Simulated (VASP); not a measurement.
ZnSiP$_{2}$ (chalcopyrite): the band gap from VASP (plane waves, PAW) at several levels of theory. Gaps are without spin-orbit coupling. Each level names its cell: its own relaxed one, PBE's, or the starting one. A gap is the smallest over the k-mesh and a band path; hybrids may have named points in place of the path, and GW has the mesh alone.

| level | band gap (eV) |
|---|---|
| LDA (own cell) | 1.10 |
| PBEsol (own cell) | 1.15 |

The cell of the LDA (own cell) run:

```cif
data_P8Si4Zn4
_chemical_formula_sum 'Zn4 Si4 P8'
_space_group_name_H-M_alt 'I-42d'
_space_group_IT_number 122
_space_group_name_Hall 'I -4 2bw'
_cell_length_a 5.31268
_cell_length_b 5.31268
_cell_length_c 10.36180
_cell_angle_alpha 90.000
_cell_angle_beta 90.000
_cell_angle_gamma 90.000
loop_
_atom_site_label
_atom_site_type_symbol
_atom_site_symmetry_multiplicity
_atom_site_Wyckoff_symbol
_atom_site_fract_x
_atom_site_fract_y
_atom_site_fract_z
_atom_site_occupancy
Zn1 Zn 4 a 0.00000 0.00000 0.00000 1
Si1 Si 4 b 0.00000 0.00000 0.50000 1
P1 P 8 d 0.26339 0.25000 0.12500 1
```
(The calculation used a cell of 8 atoms; values per cell refer to that cell.)

Only levels that ran to the end are used. Left out are those held back, those with too coarse a band path, GW runs whose mesh misses a band edge, hybrids' fits of cells that aren't cubic and levels without matching references; a question may draw on a part of the rest.

The compound is ZnSiP2 in the chalcopyrite structure.
